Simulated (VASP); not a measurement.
G0W0@PBE gap of SiC (zinc blende) on a 4×4×4 Γ-centred mesh, against ENCUTGW, at NBANDS = 192 and NOMEGA = 64; VASP with its GW potentials, 500 eV. The gap is the smallest on this mesh. Fit it as a straight line in ENCUTGW^(−3/2).

```csv
ENCUTGW,gap (eV)
120,2.043
160,2.135
200,2.185
250,2.218
```

Problem. Fit the rows as the text says and predict the value at 300.

Solution. The line's intercept is 2.306 eV. The line misses the rows by up to 0.001 and gives 2.240 at 300. The run gave 2.232, -0.008 from the line. That is well beyond the scatter of the fit: at a fixed NBANDS the gap rises more slowly here than the line does, so the intercept isn't a converged limit.

Left out are failed runs, those that VASP or the mesh makes unfit, and the lowest settings.

The compound is SiC in the zinc blende structure. The cell was not relaxed at this level.
